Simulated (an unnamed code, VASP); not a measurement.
**Cross-check of FeI2 between VASP and the unnamed code**

Wanted: the spread between two codes on one cell, functional and k mesh. The cell is taken from a series of VASP runs on this material, whose earlier steps may have relaxed, scaled or displaced it; both programs get it as it stands.

Calculated with the unnamed code; plane waves, with VASP 6.6.1 beside it; relaxation of cell and atoms at PBEsol with D3(BJ), DFT+U.

### 1. Starting point

It takes space group P-3m1 (No. 164, trigonal). Conventional cell: a = 3.975 Å, b = 3.975 Å, c = 6.439 Å, α = 90.00°, β = 90.00°, γ = 120.00°. Nearest to Fe lie 6 I at 2.81 Å. Nearest to I lie 3 Fe at 2.81 Å. Farther neighbours and most contacts between anions are not listed.

### 2. The unnamed code: relaxation of cell and atoms, PBEsol with D3(BJ), DFT+U

The unnamed code runs on its default PAW (the set named soft_2) files.

The relaxed volume is the usual yardstick between codes: its relative difference is about their pressure difference at one cell divided by the bulk modulus.

input.yaml

```yaml
crystal:
  lattice:
    - [3.9754186321, 0.0, 0.0]
    - [-1.9877093161, 3.4428135261, 0.0]
    - [0.0, 0.0, 6.4385868529]
  atoms:
    - { symbol: Fe, position: [0.0, 0.0, 0.0], spin: 3.0 }
    - { symbol: I, position: [0.3333333333, 0.6666666667, 0.252082778] }
    - { symbol: I, position: [0.6666666667, 0.3333333333, 0.747917222] }
hamiltonian:
  xc: pbesol
  pseudopotentials: { kind: paw }
  dispersion: d3bj
  hubbard: { sites: [{ species: Fe, l: d, u_eff: 4.0 }] }
magnetization:
  spin_polarized: true
kpoints:
  mp_grid: { grid: [6, 6, 3] }
scf:
  occupations: { method: gaussian, width: 0.05 }
relax:
  f_tol: 0.01
  max_steps: 60
  cell: { stress_tol: 0.05 }
output:
  forces: true
  stress: true
  write_density: true
  write_potential: true
  elf: true
  volumetric_format: npy
```

The run is started by

```sh
$ dft run input.yaml --threads 4 --pin off --max-ram 9216MiB --backend cpu --events-out ev --progress --plain --runs-dir out
```

Numbers of over 12 decimals in the logs are rounded to 6 here.

The log of the run:

```text
Fe: projections on atomic orbitals take those of the free atom [Ne] 3s2 3p6 3d6 4s2, of charge +0.00 (hamiltonian.pseudopotentials.projection_atoms); the dataset's partial waves leave at most 1.1e-6 of an orbital's norm unspanned inside its sphere
I: projections on atomic orbitals take those of the free atom [Kr] 4d10 5s2 5p5, of charge +0.00 (hamiltonian.pseudopotentials.projection_atoms); the dataset's partial waves leave at most 9.4e-6 of an orbital's norm unspanned inside its sphere
Engine: dft, x86_64-unknown-linux-gnu
Pseudopotentials: kind: paw
Pseudopotential: Fe, paw, valence charge 16, recommended cutoff 420 eV (normal), Fe.paw
Pseudopotential: I, paw, valence charge 17, recommended cutoff 420 eV (normal), I.paw
Functional definition: PBEsol
  exchange = pbesol_x
  correlation = pbesol_c
Crystal: 3 atoms, lattice volume = 88.123 Å³
Basis set: ecut = 420 eV, 1761 PW (Γ), exchange–correlation on 54×54×90 points (8 copies of the dense FFT grid, shifted against one another)
Bands: 32, of which v1, the nominal top of the filled ones, is band 25 counted from 1 (24 counted from 0)
Symmetry: 12 space group operations
Space group: P-3m1 (ITA 164), of the structure as read, at distance tolerance 4.5e-5 Å
Magnetic group: BNS 164.85 (UNI 1315), of the structure as read, at distance tolerance 4.5e-5 Å
k-points: 17 of 108
Non-local potential: Fe, projectors of the file, l = 0: 3, l = 1: 2, l = 2: 3, l = 3: 1
Non-local potential: I, projectors of the file, l = 0: 2, l = 1: 2, l = 2: 2, l = 3: 2
PAW form: soft (Blöchl's): semilocal exchange-correlation on the pseudo side does not see the compensation charge
PAW frozen core: Fe, regenerated for the run's functional, and the local potential with it (the file was generated under x = pbe(κ = 0.804, μ = 0.219515), c = pbe(β = 0.066725))
PAW frozen core: I, regenerated for the run's functional, and the local potential with it (the file was generated under x = pbe(κ = 0.804, μ = 0.219515), c = pbe(β = 0.066725))
PAW one-centre angular grid: Fe, 590 points (default); XC on 64 Gauss nodes
PAW one-centre angular grid: I, 590 points (default); XC on 64 Gauss nodes
Initial density: superposition of atomic densities (chi_scale 0.1, normalization cell, long waves kept (reshape's long-wave potential 0.09 eV rms))
Starting moments: Σ|m| = 3 μB on 1 of 3 sites
Initial wavefunctions: pseudopotential atomic-orbital guess
Functional: x = pbesol(κ = 0.804, μ = 0.123457), c = pbesol(β = 0.046)
SCF iter   1: F=—  HF=-19318.621691 eV  |F-HF|=—  |Δ(HF+E_count)|=         —  Δρ=2.26e-1 (↑6.09e-2 ↓2.26e-1)  dr2=1.04e2  dr2_m=5.89e0  M=0.851 μB ∫|m|=0.909 μB  β_m=0.30  ethr=3.10e-3  ⟨swp⟩=7.8  Hψ=4876  notcnv=0
preconditioner: auto → Kerker (q_TF=auto, 2.482 Å⁻¹)  [metal: Δε(μ)=0.066 eV  Ē_g=9.718 eV  σ=0.050 eV  W_gap=0.48  n_scr=22 (ndim 8)  ℏωp=18.6 eV  f_vac=0.037  D(μ)=3.53/eV (n_scr^D=34)]
spin=Collinear: Kerker preconditioning applied to the charge; magnetization (m = ρ↑ − ρ↓) channel mixes plain (no charge-response kernel on spin).
SCF iter   2: F=—  HF=-19314.392405 eV  |F-HF|=—  |Δ(HF+E_count)|=    4.23e0  Δρ=1.24e-1 (↑3.57e-2 ↓1.24e-1)  dr2=1.18e1  dr2_m=2.31e0  M=4.000 μB ∫|m|=4.016 μB  β_m=1.00  ethr=3.10e-3  ⟨swp⟩=4.0  Hψ=2841  notcnv=0  defer=73
preconditioner: auto → Resta (q_TF=auto, 2.482 Å⁻¹)  ε∞=5.1  [insulator: Δε(μ)=0.061 eV  Ē_g=9.172 eV  σ=0.050 eV  W_gap=0.52  n_scr=22 (ndim 8)  ℏωp=18.6 eV  f_vac=0.026  D(μ)=1.50/eV (n_scr^D=2)  ε∞_Penn≈5.1]
spin=Collinear: Resta preconditioning applied to the charge; magnetization (m = ρ↑ − ρ↓) channel mixes plain (no charge-response kernel on spin).
SCF iter   3: F=—  HF=-19312.258069 eV  |F-HF|=—  |Δ(HF+E_count)|=    2.13e0  Δρ=4.06e-2 (↑2.64e-2 ↓4.06e-2)  dr2=2.48e0  dr2_m=4.39e-2  M=4.000 μB ∫|m|=4.029 μB  β_m=1.00  ethr=3.10e-3  ⟨swp⟩=3.4  Hψ=2498  notcnv=0  defer=79
SCF iter   4: F=—  HF=-19312.092433 eV  |F-HF|=—  |Δ(HF+E_count)|=   1.66e-1  Δρ=6.14e-3 (↑6.14e-3 ↓6.06e-3)  dr2=9.15e-2  dr2_m=9.71e-3  M=4.000 μB ∫|m|=4.015 μB  β_m=0.30  ethr=3.10e-3  ⟨swp⟩=3.0  Hψ=2429  notcnv=0  defer=81
SCF iter   5: F=—  HF=-19312.287043 eV  |F-HF|=—  |Δ(HF+E_count)|=   1.95e-1  Δρ=7.09e-3 (↑3.38e-3 ↓7.09e-3)  dr2=5.40e-2  dr2_m=1.57e-2  M=4.000 μB ∫|m|=4.022 μB  β_m=1.00  ethr=1.83e-4  ⟨swp⟩=3.2  Hψ=2468  notcnv=0  defer=61
SCF iter   6: F=—  HF=-19312.383747 eV  |F-HF|=—  |Δ(HF+E_count)|=   9.67e-2  Δρ=8.08e-3 (↑2.70e-3 ↓8.08e-3)  dr2=7.01e-2  dr2_m=7.15e-3  M=4.000 μB ∫|m|=4.025 μB  β_m=1.00  ethr=1.08e-4  ⟨swp⟩=1.6  Hψ=1529  notcnv=0  defer=61
SCF iter   7: F=—  HF=-19312.483474 eV  |F-HF|=—  |Δ(HF+E_count)|=   9.97e-2  Δρ=8.48e-3 (↑3.03e-3 ↓8.48e-3)  dr2=4.09e-2  dr2_m=6.83e-3  M=4.000 μB ∫|m|=4.022 μB  β_m=0.30  ethr=1.08e-4  ⟨swp⟩=2.0  Hψ=1392  notcnv=0  defer=61
SCF iter   8: F=—  HF=-19312.606176 eV  |F-HF|=—  |Δ(HF+E_count)|=   1.23e-1  Δρ=6.42e-3 (↑6.42e-3 ↓5.94e-3)  dr2=8.45e-2  dr2_m=1.23e-2  M=4.000 μB ∫|m|=4.024 μB  β_m=1.00  ethr=8.18e-5  ⟨swp⟩=2.4  Hψ=2190  notcnv=0  defer=61
[...]
cell:  # Å, volume = 88.5545 Å³
    - [3.995724, -0.025364, 0.00394874]
    - [-2.019828, 3.447716, -0.00394874]
    - [0.00639537, -0.00369237, 6.452114]
  atoms:
    - { symbol: Fe, position: [0, 0, 0] }
    - { symbol: I, position: [0.332546, 0.667454, 0.251034] }
    - { symbol: I, position: [0.667454, 0.332546, 0.748966] }
--- Search for a lower minimum behind the relaxation: the rows below count on from the relaxation's ---
Stability of the state it starts from, as read at its close in the collinear treatment: not read negative (Ritz values of 1 − χ₀K, real part plus size of imaginary part, from 1.0 to 1.0, by its mixing steps under the symmetry group of the SCF that read it); its run was given moments
iter 1 solved again at ethr=5.05e-7 eV; its pass at ethr=3.10e-3 eV (dr2=2.52e-4 eV) is discarded
SCF iter   1: F=—  HF=-19313.507758 eV  |F-HF|=—  |Δ(HF+E_count)|=         —  Δρ=3.51e-7 (↑3.51e-7 ↓3.39e-7)  dr2=3.90e-10  dr2_m=2.11e-11  M=4.000 μB ∫|m|=4.006 μB  β_m=0.30  ethr=5.05e-7  ⟨swp⟩=3.1  Hψ=15134  notcnv=0
eigensolver tolerance schedule: the retry pair's looser diagonalisation over-reported the residual by 647132.10 of it (diagonalisation noise at an unbounded share of the residual, at the tolerance the schedule requests for it); recorded, not acted on — ethr = c·dr2/N_el stays at c = 1.0e-1
spin=Collinear: Resta preconditioning applied to the charge; magnetization (m = ρ↑ − ρ↓) channel mixes plain (no charge-response kernel on spin).
SCF iter   2: F=—  HF=-19313.507764 eV  |F-HF|=—  |Δ(HF+E_count)|=   5.48e-6  Δρ=1.72e-7 (↑9.84e-8 ↓1.72e-7)  dr2=7.32e-11  dr2_m=2.30e-12  M=4.000 μB ∫|m|=4.006 μB  β_m=0.27  ethr=1.00e-12  ⟨swp⟩=4.7  Hψ=6858  notcnv=0
SCF iter   3: F=-19313.507764 eV  HF=-19313.507764 eV  |F-HF|=3.64e-12  |Δ(HF+E_count)|=  1.46e-11  Δρ=9.90e-8 (↑6.21e-8 ↓9.90e-8)  dr2=2.40e-11  dr2_m=1.28e-12  M=4.000 μB ∫|m|=4.006 μB  ethr=1.00e-12  ⟨swp⟩=1.0  Hψ=4624  notcnv=0
WARN: dispersion: an atom stands within reach of a switch of its C6 between two reference coordination numbers of its element: through that C6 alone, e_disp changes by 0.025 eV or more while the distances to its neighbours run over a stretch of 0.05 Å that contains this geometry (sites counted from 0 in the run's list of atoms or, in a supercell that it derives, in that cell's: here a list of 3) — site 0 (Fe): coordination number 5.310 (about 5.08 to 5.54 with every neighbour 0.05 Å farther or nearer), switch near 5.393 between the references 1.648 (weight 0.99) and 9.138 (weight 0.01), e_disp changing by some 0.14 eV. [rest of the remark cut]
SCF 1 converged in 3 iterations: F = -19313.507764 eV  dr2 = 2.40e-11
a single-point calculation of the run's input, under the relaxation's own `scf.mixing.negative_modes` where the relaxation goes by `scf.lower_state_search: light` itself or types `scf.max_iter`, was made at the relaxed geometry, from the density of the relaxation's final state, in 3 SCF iterations in all. It converged +0.0 meV from the relaxation's final energy, with moments (3.58, 0.10, 0.10 Bohr magnetons, atom by atom), which does not count as lower, and the relaxation's result stands. No further magnetic order was relaxed to its end, and one can end lower (see `relax.adjacent_minimum`).
SCF converged after 6 iterations
Magnetization: 4.0000 μB (27.0000 up, 23.0000 down)
Absolute magnetization: 4.0063 μB (∫|ρ↑−ρ↓|, with the PAW one-centre terms)
Spin contamination: 0.0099 ħ² per cell (⟨S²⟩ above its minimum at these occupations)
Per-site moments (μB) at R_I (Å): [(3.582245, 1.157352), (0.095324, 1.157352), (0.095324, 1.157352)]
Free energy (F): -19313.507764 eV
Harris-Foulkes:  -19313.507764 eV  (|F-HF|=3.27e-11)
Internal energy: -19313.507764 eV  (E = F + TS)
E sigma→0 (E₀):  -19313.507764 eV
Fermi energy:    8.694995 eV
--- Per-component energies (eV) ---
  E_band       = -1088.510371
  E_kinetic    = 718.989935
  E_local      = -7081.291219  (includes V_loc(G=0)·N_el)
  E_nonlocal   = 55.118743
  E_hartree    = 3386.296119
  E_xc         = -367.290848
  E_vxc        = -402.755994  (∫ρ·V_xc dr)
  E_hubbard    = 0.730130  (on-site DFT+U / exact-exchange correction)
  E_vhub       = -11.272716  (the Hubbard potential's part of the band-sum identity)
  E_paw        = -10813.927246  (= ΣΔE_a)
  E_vpaw       = -1139.892260  (= ΣTr[D̂ρ^β])
  E_aug_tail   = 0.000848  (compensation charges beyond the density's cutoff)
  E_ewald      = -5212.108369
  E_disp       = -1.029342  (pairwise vdW)
  E_core_change = 1.003486  (= ΣΔE_core)
  E_smearing   = -0.000000  (= −TS)
  E_closure    = -0.000000  (closes the sum)
  Σ components = -19313.507764   (vs F -19313.507764, Δ=0.00e0)
--- Forces (eV/Å), atoms counted from 1 ---
  atom   1  Fe    -0.00000000     0.00000000     0.00000000
  atom   2  I      0.00112400    -0.00064894    -0.00024523
  atom   3  I     -0.00112400     0.00064894     0.00024523
  max |Σ_I F_I| component: 0.00e0 eV/Å
--- Stress (GPa, compression-positive) ---
       -0.009659      -0.003865      -0.000918
       -0.003865      -0.014121       0.000530
       -0.000917       0.000530       0.003883
  P = ⅓ Tr σ = -0.0066 GPa (-0.066 kbar)
--- Band table (eV; the first three rows and the last of 68) ---
  k-point 0 ↑: bands = [... 21 lower, 3.8694, 7.4311, 7.4780, 7.6455, 7.7781, 7.7804, 11.3492, 12.1750, ... 3 higher]
  k-point 1 ↑: bands = [... 21 lower, 4.2472, 6.2018, 7.2921, 7.3171, 7.9576, 7.9687, 12.2737, 12.4558, ... 3 higher]
  k-point 2 ↑: bands = [... 21 lower, 3.8326, 6.0451, 6.7579, 6.8784, 7.7382, 7.8977, 12.3534, 13.0283, ... 3 higher]
  k-point 33 ↓: bands = [... 21 lower, 6.4729, 6.7205, 9.4477, 10.2287, 10.2920, 11.1809, 11.6377, 13.0015, ... 3 higher]
--- Relaxed structure (11 steps of the walk, 10 accepted, 2 SCFs on fresh bases) ---
  F+E_penalty+E_count = -19313.50776394 eV   max|allowed force component| = 1.124e-3 eV/Å   (the final SCF, on the basis selected at the relaxed cell)
  cell:  # Å, volume = 88.5545 Å³
    - [3.995724, -0.025364, 0.00394874]
    - [-2.019828, 3.447716, -0.00394874]
    - [0.00639537, -0.00369237, 6.452114]
  atoms:
    - { symbol: Fe, position: [0, 0, 0] }
    - { symbol: I, position: [0.332546, 0.667454, 0.251034] }
    - { symbol: I, position: [0.667454, 0.332546, 0.748966] }
```

Wall time 68 s (4 threads of Intel Xeon Platinum 8488C (Sapphire Rapids), shared host); peak memory 1.1 GiB.

(Continued in part 2 of 2.)

[Lines on the potential files, build, host, timing and source positions are cut from VASP's logs without a mark.]

[Logs are printed without paths, hosts, clocks, repeated set-up lines and the standing remarks that a program may print on its own settings, such as how far it seeks lower states.]

[Hosts, paths, dates, database ids (printed as entryN), source tags and the programs' standing remarks are cut or masked in the printed files.]
